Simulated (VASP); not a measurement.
# NbSiN3 (P2_1) in VASP: relaxation of cell and atoms with PBE

Aim: the relaxation of cell and atoms of NbSiN3 with PBE.

Everything below comes from runs of VASP 6.6.1. Logs are shortened: lines on timing, memory, paths and dates and some standing lists are left out, and cuts for length are marked.

## Step 1: The crystal as given

The structure is monoclinic, space group P2_1 (No. 4). The conventional cell has a = 5.733 Å, b = 5.125 Å, c = 5.827 Å, α = 90.00°, β = 118.23°, γ = 90.00°. Nb (site symmetry 1) is surrounded by 4 N at 1.81 to 2.02 Å. Si (site symmetry 1) has 4 N at 1.70 to 1.77 Å as nearest neighbours. Around N (site symmetry 1) lie 1 Si at 1.70 Å and 1 Nb at 1.81 Å. N (site symmetry 1) is surrounded by 1 Si at 1.77 Å and 2 Nb at 1.98 to 2.02 Å. N (site symmetry 1) is surrounded by 2 Si at 1.75 Å and 1 Nb at 2.01 Å.

The cell was built by a generator and needn't be a form met in nature.

## Step 2: Relaxation of cell and atoms, PBE

Input file INCAR:

```
PREC = Accurate ; ENCUT = 520
EDIFF = 1E-6 ; ISMEAR = 0
SIGMA = 0.03 ; LREAL = F
LASPH = T ; NELM = 120
ALGO = Normal ; ISIF = 3
LWAVE = F ; LCHARG = F
GGA = PE ; IBRION = 2
NSW = 90 ; EDIFFG = -0.01
KPAR = 4
```

Input file KPOINTS:

```
regular mesh
0
Gamma
  6 6 6
```

Input file POSCAR:

```
NbSiN3
1.0
    5.7334961400      0.0000000000      0.0000000000
    0.0000000000      5.1250000000      0.0000000000
   -2.7559191800      0.0000000000      5.1341920000
Nb Si N
2 2 6
Direct
    0.0135382600      0.7841951200      0.6847988900
    0.9864617400      0.2841951200      0.3152011100
    0.6586759400      0.7838048800      0.0154843900
    0.3413240600      0.2838048800      0.9845156100
    0.7731086200      0.7305365900      0.7982238600
    0.8941209100      0.6558048800      0.3185046200
    0.3610462700      0.6156097600      0.9218615300
    0.2268913800      0.2305365900      0.2017761400
    0.6389537300      0.1156097600      0.0781384700
    0.1058790900      0.1558048800      0.6814953800
```

Potentials or basis: VASP PAW PBE potentials, release 64 (Nb_sv, Si, N).

Command:

```console
$ cat potpaw_PBE.64/Nb_sv/POTCAR potpaw_PBE.64/Si/POTCAR potpaw_PBE.64/N/POTCAR > POTCAR
$ mpirun -np 4 vasp_std > vasp.out
```

OUTCAR:

```text
PREC = Accurate
   ENCUT = 520
   EDIFF = 1E-6
   ISMEAR = 0
   LREAL = F
   LASPH = T
   NELM = 120
   ISIF = 3
   GGA = PE
   IBRION = 2
   NSW = 90
   EDIFFG = -0.01

 ion  position               nearest neighbor table
   1  0.014  0.784  0.685-   5 1.81  10 1.98   7 2.01   6 2.02
   2  0.986  0.284  0.315-   8 1.81   6 1.98   9 2.01  10 2.02
   3  0.659  0.784  0.015-   5 1.70   7 1.75   9 1.75   6 1.77   4 3.10   4 3.10
   4  0.341  0.284  0.985-   8 1.70   9 1.75   7 1.75  10 1.77   3 3.10   3 3.10
   5  0.773  0.731  0.798-   3 1.70   1 1.81
   6  0.894  0.656  0.319-   3 1.77   2 1.98   1 2.02
   7  0.361  0.616  0.922-   3 1.75   4 1.75   1 2.01
   8  0.227  0.231  0.202-   4 1.70   2 1.81
   9  0.639  0.116  0.078-   4 1.75   3 1.75   2 2.01
  10  0.106  0.156  0.681-   4 1.77   1 1.98   2 2.02

  LATTYP: Found a simple monoclinic cell.
 ALAT       =     5.7334961400
 B/A-ratio  =     0.8938699660
 C/A-ratio  =     1.0163246478
 COS(beta)  =    -0.4729491994

  Lattice vectors:

 A1 = (   5.7334961400,   0.0000000000,   0.0000000000)
 A2 = (   0.0000000000,   5.1250000000,   0.0000000000)
 A3 = (  -2.7559191800,   0.0000000000,   5.1341920000)

Analysis of symmetry for initial positions (statically):
=====================================================================
 Subroutine PRICEL returns:
 Original cell was already a primitive cell.

 Routine SETGRP: Setting up the symmetry group for a
 simple monoclinic supercell.

 Subroutine GETGRP returns: Found  2 space group operations
 (whereof  1 operations were pure point group operations)
 out of a pool of  4 trial point group operations.

The static configuration has the point symmetry C_1 .
 The point group associated with its full space group is C_2 .

Analysis of symmetry for dynamics (positions and initial velocities):
=====================================================================
 Subroutine PRICEL returns:
 Original cell was already a primitive cell.

 Routine SETGRP: Setting up the symmetry group for a
 simple monoclinic supercell.

 Subroutine GETGRP returns: Found  2 space group operations
 (whereof  1 operations were pure point group operations)
 out of a pool of  4 trial point group operations.

The dynamic configuration has the point symmetry C_1 .
 The point group associated with its full space group is C_2 .

[... 135 lines left out ...]
  volume/ion in A,a.u.               =      15.09       101.81
  Fermi-wavevector in a.u.,A,eV,Ry     =   1.230098  2.324548 20.587529  1.513141
  Thomas-Fermi vector in A             =   2.364960
   LORBIT       =      0    0 simple, 1 ext, 2 COOP (PROOUT), +10 PAW based schemes
   GGA     = PE    functional components
   LHFCALC =     F    Hartree Fock is set to
   AEXX    =    0.0000 exact exchange contribution
   IVDW    =     0    specifies the selected vdW correction
   LEPSILON=     F    determine dielectric tensor
   LRPA    =     F    only Hartree local field effects (RPA)
 conjugate gradient relaxation of ions
 non-spin polarized calculation
 Gauss-broadening in eV      SIGMA  =   0.03
  energy-cutoff  :      520.00
  volume of cell :      150.86
 maximum number of plane-waves:      4088
 NGX is ok and might be reduce to    48
   NGX = 21   NGY = 19   NGZ = 21

--------------------------------------- Ionic step        1  -------------------------------------------

 number of electron      63.9999997 magnetization

 Free energy of the ion-electron system (eV)
  ---------------------------------------------------
  ext. energy  EPLUGINS =         0.00000000
  ---------------------------------------------------
  free energy    TOTEN  =       -89.21880078 eV

  energy without entropy =      -89.21880078  energy(sigma->0) =      -89.21880078

------------------------ aborting loop because EDIFF is reached ----------------------------------------

  FORCE on cell =-STRESS in cart. coord.  units (eV):
  Direction    XX          YY          ZZ          XY          YZ          ZX
  --------------------------------------------------------------------------------------
  -------------------------------------------------------------------------------------
  Total        1.0919705      0.8746836      1.0435271      0.0000000      0.0000000      0.1417959
  in kB       11.5967418      9.2891517     11.0822722      0.0000000      0.0000000      1.5058745
  external PRESSURE =      10.6560552 kB  Pullay stress =       0.0000000 kB
[... 113 lines left out ...]
  FREE ENERGIE OF THE ION-ELECTRON SYSTEM (eV)
  ---------------------------------------------------
  free  energy   TOTEN  =       -89.2230479326 eV

  energy  without entropy=      -89.2230479326  energy(sigma->0) =      -89.22304793

[... ionic steps 4 to 30 ...]

--------------------------------------- Ionic step       31  -------------------------------------------

 number of electron      64.0000001 magnetization

------------------------ aborting loop because EDIFF is reached ----------------------------------------
[... 83 lines left out ...]
--------------------------------------- Ionic step       33  -------------------------------------------

 number of electron      64.0000001 magnetization

 Free energy of the ion-electron system (eV)
  ---------------------------------------------------
  ext. energy  EPLUGINS =         0.00000000
  ---------------------------------------------------
  free energy    TOTEN  =       -89.24216494 eV

  energy without entropy =      -89.24216494  energy(sigma->0) =      -89.24216494

 E-fermi :   3.7238     XC(G=0):  -9.3170

 val. band max:        3.5886284290   @ k =   0.0000   0.0000   0.0000
 cond. band min:       5.3422726884   @ k =   0.0000   0.0000   0.0000
 fundamental gap:      1.7536442594
 Fermi energy:         3.7238237933

 k-point     1 :       0.0000    0.0000    0.0000
  band No.  band energies     occupation
      1     -51.1893      2.00000
      2     -51.1680      2.00000
      3     -27.5356      2.00000
      4     -27.4464      2.00000
      5     -27.3808      2.00000
      6     -27.3538      2.00000
[... 973 lines left out ...]
     37       7.8626      0.00000
     38       8.0752      0.00000

 [... further k-points ...]

------------------------ aborting loop because EDIFF is reached ----------------------------------------

  FORCE on cell =-STRESS in cart. coord.  units (eV):
  Direction    XX          YY          ZZ          XY          YZ          ZX
  --------------------------------------------------------------------------------------
  -------------------------------------------------------------------------------------
  Total       -0.0040757     -0.0009055      0.0040940      0.0000000      0.0000000      0.0160171
  in kB       -0.0424843     -0.0094383      0.0426754      0.0000000      0.0000000      0.1669599
  external PRESSURE =      -0.0030824 kB  Pullay stress =       0.0000000 kB
[... 25 lines left out ...]
  FREE ENERGIE OF THE ION-ELECTRON SYSTEM (eV)
  ---------------------------------------------------
  free  energy   TOTEN  =       -89.2421649428 eV

  energy  without entropy=      -89.2421649428  energy(sigma->0) =      -89.24216494

 reached required accuracy - stopping structural energy minimisation
```

OSZICAR:

```text
N       E                     dE             d eps       ncg     rms          rms(c)
DAV:   1     0.607174028356E+03    0.60717E+03   -0.33625E+04  6104   0.160E+03
DAV:   2    -0.488642914983E+02   -0.65604E+03   -0.63609E+03  8648   0.536E+02
DAV:   3    -0.105642221151E+03   -0.56778E+02   -0.56414E+02  8992   0.146E+02
[... 261 lines left out ...]
       N       E                     dE             d eps       ncg     rms          rms(c)
DAV:   1    -0.892421491637E+02    0.17482E-05   -0.79524E-03  6164   0.582E-01    0.246E-02
DAV:   2    -0.892421688485E+02   -0.19685E-04   -0.32525E-04  8872   0.131E-01    0.140E-02
DAV:   3    -0.892421659342E+02    0.29143E-05   -0.13336E-05  7600   0.278E-02    0.770E-03
DAV:   4    -0.892421649058E+02    0.10284E-05   -0.35512E-06  5378   0.147E-02    0.240E-03
DAV:   5    -0.892421649428E+02   -0.37051E-07   -0.82634E-07  4450   0.909E-03
  33 F= -.89242165E+02 E0= -.89242165E+02  d E =-.142035E-04
```

CONTCAR:

```text
NbSiN3
   1.00000000000000
     5.7445865361015569    0.0000000000000000    0.0145319377345063
     0.0000000000000000    5.1577844845837113    0.0000000000000000
    -2.7480924697358367    0.0000000000000000    5.1805755206193682
  Nb              Si              N
     2     2     6
Direct
     0.0163239321946270    0.7839357100138028    0.6856181379391819
     0.9836760678053731    0.2839357100138029    0.3143818620608179
     0.6604832897120881    0.7836067106218796    0.0211425394342707
     0.3395167102879117    0.2836067106218796    0.9788574605657292
     0.7857659192616522    0.7385736324996314    0.8122655437799394
     0.8848685322426728    0.6502429962555203    0.3219786873153045
     0.3625472647395721    0.6135921806091593    0.9156356539913659
     0.2142340807383478    0.2385736324996316    0.1877344562200607
     0.6374527352604277    0.1135921806091593    0.0843643460086343
     0.1151314677573274    0.1502429962555203    0.6780213126846953

  0.00000000E+00  0.00000000E+00  0.00000000E+00
  0.00000000E+00  0.00000000E+00  0.00000000E+00
  0.00000000E+00  0.00000000E+00  0.00000000E+00
  0.00000000E+00  0.00000000E+00  0.00000000E+00
  0.00000000E+00  0.00000000E+00  0.00000000E+00
  0.00000000E+00  0.00000000E+00  0.00000000E+00
  0.00000000E+00  0.00000000E+00  0.00000000E+00
  0.00000000E+00  0.00000000E+00  0.00000000E+00
  0.00000000E+00  0.00000000E+00  0.00000000E+00
  0.00000000E+00  0.00000000E+00  0.00000000E+00
```

It took 38 min on 4 MPI ranks of Intel Xeon Platinum 8488C (Sapphire Rapids), shared host; peak memory 0.56 GiB.

Results:

```
Free energy                            : -89.2422 eV
Relaxed volume                         : 15.37 Å³/atom
Relaxed cell                           : a = 5.745 Å, b = 5.158 Å, c = 5.864 Å, α = 90.00°, β = 117.80°, γ = 90.00°
Space group after relaxing (to 0.05 Å) : P2_1 (No. 4)
Energy gained by relaxing              : 2.3 meV/atom
Ionic steps                            : 33
Pressure after relaxing                : 0.0 GPa
Largest force after relaxing           : 0.007 eV/Å
Band gap on the k mesh                 : 1.75 eV, direct
```

Forces in eV/Å, atoms in the order of the input:
```
Nb  -0.002 -0.001 -0.002
Nb   0.002 -0.001  0.002
Si   0.004  0.003  0.002
Si  -0.004  0.003 -0.002
N    0.001  0.001  0.003
N    0.001 -0.003  0.006
N   -0.002  0.000 -0.003
N   -0.001  0.001 -0.003
N    0.002  0.000  0.003
N   -0.001 -0.003 -0.006
```

The path:
```csv
step,energy change (eV),largest force (eV/Å),pressure (GPa),volume (Å³)
1,0.0000,0.1262,1.07,150.86
2,0.0023,0.3764,-1.43,153.07
3,-0.0042,0.1427,-0.06,151.84
4,-0.0056,0.2258,-0.22,152.28
5,-0.0059,0.1421,-0.18,152.14
6,-0.0082,0.1365,-0.12,152.21
7,-0.0113,0.1223,-0.01,152.37
8,-0.0140,0.0884,0.06,152.43
9,-0.0159,0.1465,0.17,152.53
10,-0.0175,0.0980,0.14,152.66
11,-0.0186,0.1082,0.06,152.91
12,-0.0195,0.0836,0.02,153.02
13,-0.0201,0.1168,-0.12,153.33
14,-0.0202,0.0880,-0.09,153.23
15,-0.0210,0.0606,-0.02,153.28
16,-0.0213,0.0996,0.04,153.33
17,-0.0218,0.0555,0.00,153.39
18,-0.0219,0.0733,-0.05,153.44
19,-0.0224,0.0574,-0.01,153.46
20,-0.0227,0.0518,0.03,153.47
21,-0.0230,0.0206,0.03,153.51
22,-0.0230,0.0296,0.02,153.53
23,-0.0231,0.0235,0.01,153.57
24,-0.0231,0.0297,-0.02,153.62
25,-0.0232,0.0151,-0.02,153.65
26,-0.0232,0.0168,-0.02,153.66
27,-0.0233,0.0184,0.03,153.64
28,-0.0233,0.0141,0.03,153.64
29,-0.0233,0.0105,0.01,153.67
30,-0.0233,0.0137,0.01,153.67
31,-0.0234,0.0137,-0.01,153.70
32,-0.0233,0.0134,-0.01,153.70
33,-0.0234,0.0068,0.00,153.70
```

Final structure:
```xyz
10
Lattice="5.7446 0.0000 0.0145 0.0000 5.1578 0.0000 -2.7481 0.0000 5.1806" Properties=species:S:1:pos:R:3 pbc="T T T"
Nb   -1.7904    4.0434    3.5521
Nb    4.7869    1.4645    1.6430
Si    3.7361    4.0417    0.1191
Si   -0.7396    1.4628    5.0760
N     2.2817    3.8094    4.2194
N     4.1984    3.3538    1.6809
N    -0.4336    3.1648    4.7488
N     0.7148    1.2305    0.9757
N     3.4301    0.5859    0.4463
N    -1.2019    0.7749    3.5142
```

Levels at points of the mesh, in eV from the valence-band top:
| k point | band 29 | band 30 | band 31 | band 32 | band 33 | band 34 | band 35 | band 36 |
| --- | --- | --- | --- | --- | --- | --- | --- | --- |
| (0.00, 0.00, 0.00) | -1.71 | -1.28 | -0.16 | 0.00 | 1.75 | 2.42 | 2.57 | 3.32 |
| (0.50, 0.00, 0.00) | -1.24 | -0.77 | -0.56 | -0.55 | 1.82 | 2.43 | 2.88 | 4.02 |
| (0.00, 0.50, 0.00) | -1.16 | -1.16 | -0.08 | -0.08 | 2.08 | 2.08 | 3.28 | 3.28 |
| (0.50, 0.50, 0.00) | -0.92 | -0.92 | -0.34 | -0.34 | 2.50 | 2.50 | 2.79 | 2.79 |
| (0.00, 0.00, 0.50) | -1.29 | -1.26 | -0.77 | -0.60 | 2.11 | 2.99 | 3.07 | 3.54 |
| (0.50, 0.00, 0.50) | -1.22 | -0.94 | -0.81 | -0.50 | 1.85 | 2.74 | 3.06 | 3.37 |
| (0.00, 0.50, 0.50) | -0.90 | -0.90 | -0.68 | -0.68 | 2.32 | 2.32 | 3.40 | 3.40 |
| (0.50, 0.50, 0.50) | -1.18 | -1.18 | -0.30 | -0.30 | 1.88 | 1.88 | 3.33 | 3.33 |

A k mesh can miss the band edges.
